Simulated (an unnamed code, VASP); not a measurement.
# Cross-check of InGa2Sb2As between VASP and the unnamed code, part 2 of 2

Wanted: the spread between two codes on one cell, functional and k mesh. The cell is taken from a series of runs on this material, whose earlier steps may have relaxed, scaled, displaced or heated it; both programs get it as it stands.

VASP 6.6.1 and the unnamed code.

So far: The starting structure; the unnamed code: single point, LDA; VASP: single point, LDA.

## Step 3: VASP: single point, LDA (continued)

Level of this step: LDA; plane waves and PAW (In_d, As, Ga_d, Sb) (VASP).

Numbers of over 12 decimals in the logs are rounded to 6 here.

Parts of OUTCAR (step 3):

```text
ion  position               nearest neighbor table
   1  0.000  0.000  0.048-   3 2.61   3 2.61  12 2.75  12 2.75
   2  0.500  0.500  0.213-   3 2.61   3 2.61   4 2.62   4 2.62
   3  0.500  0.000  0.130-   1 2.61   1 2.61   2 2.61   2 2.61
   4  0.000  0.500  0.297-   5 2.50   5 2.50   2 2.62   2 2.62
   5  0.000  0.000  0.368-   4 2.50   4 2.50   9 2.62   9 2.62
   6  0.500  0.500  0.535-   9 2.61   9 2.61  10 2.62  10 2.62
   7  0.000  0.000  0.702-  11 2.62  11 2.62  10 2.62  10 2.62
   8  0.500  0.500  0.869-  12 2.61  12 2.61  11 2.62  11 2.62
   9  0.500  0.000  0.452-   6 2.61   6 2.61   5 2.62   5 2.62
  10  0.000  0.500  0.618-   7 2.62   7 2.62   6 2.62   6 2.62
  11  0.500  0.000  0.785-   7 2.62   7 2.62   8 2.62   8 2.62
  12  0.000  0.500  0.951-   8 2.61   8 2.61   1 2.75   1 2.75

  LATTYP: Found a simple orthorhombic cell.
 ALAT       =     4.2681285361
 B/A-ratio  =     1.0035815424
 C/A-ratio  =     4.2409129408

 Subroutine GETGRP returns: Found  4 space group operations
 (whereof  4 operations were pure point group operations)

The static configuration has the point symmetry C_2v.

 Found     32 irreducible k-points:

   k-points           NKPTS =     32   k-points in BZ     NKDIM =     32   number of bands    NBANDS=     66

   dimension x,y,z NGX =    32 NGY =   32 NGZ =  140
   dimension x,y,z NGXF=    64 NGYF=   64 NGZF=  280

   ENCUT  =  500.0 eV  36.75 Ry    6.06 a.u.   7.81  7.78 33.00*2*pi/ulx,y,z

   NELECT =     108.0000    total number of electrons

 k-points in reciprocal lattice and weights: Automatic mesh
   0.00000000  0.00000000  0.00000000       0.014
   0.16666667  0.00000000  0.00000000       0.028
   0.33333333  0.00000000  0.00000000       0.028
   0.50000000  0.00000000  0.00000000       0.014
   0.00000000  0.16666667  0.00000000       0.028
   0.16666667  0.16666667  0.00000000       0.056
   0.33333333  0.16666667  0.00000000       0.056
   0.50000000  0.16666667  0.00000000       0.028
   0.00000000  0.33333333  0.00000000       0.028
[...]
0.33333333  0.50000000  0.50000000       0.028
   0.50000000  0.50000000  0.50000000       0.014

 average (electrostatic) potential at core
       1 -95.8721       2 -95.8811       3 -52.9121       4 -52.9895       5 -66.7470
       6 -66.6672       7 -66.6694       8 -66.6793       9 -88.3874      10 -88.4262
      11 -88.4209      12 -88.2996

 E-fermi :   4.9618

 k-point     1 :       0.0000    0.0000    0.0000
  band No.  band energies     occupation
    ...
     50       3.9242      2.00000
     51       4.0620      2.00000
     52       4.6894      2.00000
     53       4.8346      1.99656
     54       4.8598      1.98790
     55       5.0026      0.23021
     56       5.7628      0.00000
     57       5.8566      0.00000
     58       5.9623      0.00000
     59       6.0909      0.00000
    ...

 k-point     2 :       0.1667    0.0000    0.0000
  band No.  band energies     occupation
    ...
     50       3.8585      2.00000
     51       3.9452      2.00000
     52       4.1103      2.00000
     53       4.1732      2.00000
     54       4.9034      1.89798
     55       5.7715      0.00000
     56       6.1370      0.00000
     57       6.4047      0.00000
     58       6.4501      0.00000
     59       6.5103      0.00000
    ...

 k-point     3 :       0.3333    0.0000    0.0000
  band No.  band energies     occupation
    ...
     50       3.7086      2.00000
     51       3.9035      2.00000
     52       3.9347      2.00000
     53       4.1068      2.00000
     54       4.5982      2.00000
     55       5.2477      0.00000
     56       5.6876      0.00000
     57       6.3259      0.00000
     58       6.5966      0.00000
     59       6.7457      0.00000
    ...

  Total        0.3725826      0.3630372      0.3592498      0.0000000      0.0000000      0.0000000
  in kB        1.8038840      1.7576695      1.7393327      0.0000000      0.0000000      0.0000000
  external PRESSURE =       1.7669621 kB  Pullay stress =       0.0000000 kB

  energy-cutoff  :      500.00
  volume of cell :      330.92
      direct lattice vectors                 reciprocal lattice vectors
     4.283415020  0.000000000  0.000000000     0.233458583  0.000000000  0.000000000
     0.000000000  4.268128536  0.000000000     0.000000000  0.234294725  0.000000000
     0.000000000  0.000000000 18.100761542     0.000000000  0.000000000  0.055246294

 POSITION                                       TOTAL-FORCE (eV/Angst)
 -----------------------------------------------------------------------------------
      0.00000      0.00000      0.86139         0.000000      0.000000     -0.006282
      2.14171      2.13406      3.86292         0.000000      0.000000     -0.003052
      2.14171      0.00000      2.35439         0.000000      0.000000      0.006359
      0.00000      2.13406      5.36976         0.000000      0.000000      0.000530
      0.00000      0.00000      6.66933         0.000000      0.000000     -0.006109
      2.14171      2.13406      9.68431         0.000000      0.000000     -0.003779
      0.00000      0.00000     12.70654         0.000000      0.000000     -0.005485
      2.14171      2.13406     15.73075         0.000000      0.000000     -0.004625
      2.14171      0.00000      8.17328         0.000000      0.000000      0.005669
      0.00000      2.13406     11.19091         0.000000      0.000000      0.004183
      2.14171      0.00000     14.21122         0.000000      0.000000      0.004680
      0.00000      2.13406     17.22245         0.000000      0.000000      0.007910
 -----------------------------------------------------------------------------------
    total drift:                                0.000000      0.000000     -0.000542

  FREE ENERGIE OF THE ION-ELECTRON SYSTEM (eV)
  ---------------------------------------------------
  free  energy   TOTEN  =       -52.5568802244 eV

  energy  without entropy=      -52.5564098382  energy(sigma->0) =      -52.55664503

 total charge
# of ion       s       p       d       tot
------------------------------------------
    1        0.877   0.770   9.876  11.523
    2        0.867   0.751   9.885  11.503
    3        1.229   1.566   0.023   2.818
    4        1.229   1.553   0.025   2.807
    5        0.911   0.766   9.977  11.653
    6        0.919   0.804   9.966  11.690
    7        0.920   0.803   9.966  11.689
    8        0.919   0.799   9.968  11.686
    9        1.136   1.372   0.031   2.539
   10        1.136   1.365   0.031   2.533
   11        1.137   1.365   0.031   2.533
   12        1.138   1.380   0.027   2.545
--------------------------------------------------
tot         12.416  13.294  59.808  85.519

[... 3 further parts left out ...]
```

The run ends at a pressure of 0.18 GPa, with forces up to 0.0079 eV/Å.

## Step 4: Comparison

Known differences besides the potentials themselves: the data sets hold 168 valence electrons in the unnamed code (on its PAW soft_1 files) and 108 in VASP; the cutoff is 420 eV in the unnamed code and 500 eV in VASP; VASP's log shows a relativistic correction to its local exchange, the unnamed code's none. Total energies have different zeros and are not compared.

The two programs side by side:

```tsv
quantity	unnamed code	VASP	difference
pressure (GPa)	0.01	0.18	-0.17
gap on the k mesh (eV)	0.099	0.099	0.000
```

The largest component of a force difference here is 7 meV/Å. A gap on the mesh is an upper bound, since the band edges may lie between its points.

## Step 5: Results

```
difference in gap on the k mesh (single point, LDA) : -3.0e-4 eV
```

In words: The difference in gap on the k mesh is -3.0e-4 eV (single point, LDA), within the 0.08 eV picked in this series as the mark of a large difference. The data sets hold unlike numbers of valence electrons (168 in the unnamed code and 108 in VASP), so part of the differences may come from the potentials. Such differences can come from data sets, numerical settings and the points named under the comparisons, not from the functional's error against experiment.

Measured cost of the runs behind these results (LDA, InGa2Sb2As, 12 atoms, k-mesh 6×6×2), on shared hosts:

| program | run | cutoff | hardware | wall time |
| --- | --- | --- | --- | --- |
| VASP | SCF | 500 eV | 2 MPI ranks of Intel Xeon Platinum 8488C (Sapphire Rapids) | not given |
| unnamed code | SCF and bands | 420 eV | 1 × NVIDIA H100 80GB HBM3 (shared by up to 6 runs) with 3 threads of AMD EPYC 7R13 (Zen 3) | 27 s |

[Lines on the potential files, build, host, timing and source positions are cut from VASP's logs without a mark.]

[Logs are printed without paths, hosts, clocks, repeated set-up lines and the standing remarks that a program may print on its own settings, such as how far it seeks lower states.]

[Hosts, paths, dates, database ids (printed as entryN), source tags and the programs' standing remarks are cut or masked in the printed files.]

[VASP runs that did not converge can be left out without a line of their own.]
